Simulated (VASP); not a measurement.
A convergence study with VASP on Al (fcc): one setting is varied, all else stays as given below, so the limit is that of these other settings. The cell's lengths are 1 % over those of the tabulated start, so it is off equilibrium.

```yaml
crystal:
  lattice:
    - [0.00000, 2.04525, 2.04525]
    - [2.04525, 0.00000, 2.04525]
    - [2.04525, 2.04525, 0.00000]
  atoms:
    - { symbol: Al, position: [0.00000, 0.00000, 0.00000] }
```

Computed with PBEsol GGA, VASP's PBE PAW potentials (set 64) (plane waves; VASP 6.6.1). The tightest run used: 1000 eV cut-off, 17×17×17 Γ-centred mesh, first-order Methfessel-Paxton smearing of 0.10 eV, potentials Al.

The settings run are ENCUT = 150; ENCUT = 200; ENCUT = 250; ENCUT = 300; ENCUT = 350; ENCUT = 400; ENCUT = 450; ENCUT = 500; ENCUT = 550; ENCUT = 600; ENCUT = 650; ENCUT = 700; ENCUT = 750; ENCUT = 800; ENCUT = 850; ENCUT = 1000. From which on does the energy per atom stay within 0.001 eV/atom of the tightest run?

From ENCUT = 400 on: it is off by 0.0006 there and by no more than 0.001 in any finer run, while ENCUT = 350 is off by 0.0013.
```json
[
 {"setting": "ENCUT = 150", "E (eV/atom)": "-4.0517", "pressure (GPa)": "-3.97", "plane waves": "76", "difference judged (eV/atom)": "0.0302"},
 {"setting": "ENCUT = 200", "E (eV/atom)": "-4.0658", "pressure (GPa)": "-3.93", "plane waves": "118", "difference judged (eV/atom)": "0.0162"},
 {"setting": "ENCUT = 250", "E (eV/atom)": "-4.0735", "pressure (GPa)": "-4.03", "plane waves": "169", "difference judged (eV/atom)": "0.0084"},
 {"setting": "ENCUT = 300", "E (eV/atom)": "-4.0782", "pressure (GPa)": "-4.08", "plane waves": "210", "difference judged (eV/atom)": "0.0038"},
 {"setting": "ENCUT = 350", "E (eV/atom)": "-4.0806", "pressure (GPa)": "-4.07", "plane waves": "268", "difference judged (eV/atom)": "0.0013"},
 {"setting": "ENCUT = 400", "E (eV/atom)": "-4.0813", "pressure (GPa)": "-4.05", "plane waves": "331", "difference judged (eV/atom)": "0.0006"},
 {"setting": "ENCUT = 450", "E (eV/atom)": "-4.0817", "pressure (GPa)": "-4.03", "plane waves": "380", "difference judged (eV/atom)": "0.0002"},
 {"setting": "ENCUT = 500", "E (eV/atom)": "-4.0817", "pressure (GPa)": "-4.03", "plane waves": "448", "difference judged (eV/atom)": "0.0002"},
 {"setting": "ENCUT = 550", "E (eV/atom)": "-4.0818", "pressure (GPa)": "-4.02", "plane waves": "531", "difference judged (eV/atom)": "0.0002"},
 {"setting": "ENCUT = 600", "E (eV/atom)": "-4.0818", "pressure (GPa)": "-4.02", "plane waves": "584", "difference judged (eV/atom)": "0.0001"},
 {"setting": "ENCUT = 650", "E (eV/atom)": "-4.0819", "pressure (GPa)": "-4.02", "plane waves": "654", "difference judged (eV/atom)": "0.0001"},
 {"setting": "ENCUT = 700", "E (eV/atom)": "-4.0819", "pressure (GPa)": "-4.02", "plane waves": "736", "difference judged (eV/atom)": "0.0000"},
 {"setting": "ENCUT = 750", "E (eV/atom)": "-4.0819", "pressure (GPa)": "-4.02", "plane waves": "821", "difference judged (eV/atom)": "0.0000"},
 {"setting": "ENCUT = 800", "E (eV/atom)": "-4.0819", "pressure (GPa)": "-4.02", "plane waves": "901", "difference judged (eV/atom)": "0.0000"},
 {"setting": "ENCUT = 850", "E (eV/atom)": "-4.0819", "pressure (GPa)": "-4.02", "plane waves": "977", "difference judged (eV/atom)": "0.0000"},
 {"setting": "ENCUT = 1000", "E (eV/atom)": "-4.0819", "pressure (GPa)": "-4.02", "plane waves": "1247", "difference judged (eV/atom)": "0.0000"}
]
```

Left out are rungs that failed or repeat a setting and relaxations that didn't move; long series are thinned to 24 rows.

The compound is Al in the fcc structure. The cell was not relaxed at this level.
